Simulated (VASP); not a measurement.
Calculation: PBE GGA, VASP's PBE PAW potentials (set 64) (plane waves; VASP).

The input files of a VASP run:

### KPOINTS
```
K-points
0
Gamma
  6 6 3
0 0 0
```

**POSCAR**
```
InN
1
    3.5587860000     0.0000000000     0.0000000000
   -1.7793930000     3.0819990000     0.0000000000
    0.0000000000     0.0000000000     5.7457450000
In N
2 2
Direct
  0.6666670000   0.3333330000   0.5004800000
  0.3333330000   0.6666670000   0.0004800000
  0.6666670000   0.3333330000   0.8795200000
  0.3333330000   0.6666670000   0.3795200000
```

**INCAR**
```
LCHARG  =  F
ISMEAR  =  -1
LWAVE  =  F
ALGO  =  Normal
ENCUT  =  400   ! plane-wave cut-off (eV)
NELM  =  100
GGA  =  PE   ! PBE
EDIFF  =  1E-6
SYSTEM  =  InN
LREAL  =  F   ! projection in real space or not
SIGMA  =  0.1
ISIF  =  2   ! forces and stress, cell fixed
PREC  =  Accurate
LASPH  =  T   ! aspherical one-centre terms
LMAXMIX  =  4   ! l cut-off of mixed one-centre charges
```

POTCAR, in this order: In_d N (PBE.64 set). Program: vasp_std.

**Question.** What will the output report for the number of irreducible k-points (NKPTS), largest plane-wave count, number of space-group operations, FFT grid (NGX, NGY, NGZ)?

**Answer.** 
The number of irreducible k-points (NKPTS) comes out as 14 and the largest plane-wave count is 1160. The number of space-group operations is 12 and the FFT grid (NGX, NGY, NGZ) is 24 × 24 × 40.

The structure comes from a computed database's InN entry; how it stands against other phases isn't given here. The cell was not relaxed at this level. The k-mesh is coarse (spacing up to 0.36 per Å, 2π included), so the numbers may not be converged in it. The run is one of a series of settings (KPOINTS 6×6×3 Γ-centred mesh against the base run), some of them coarse on purpose.
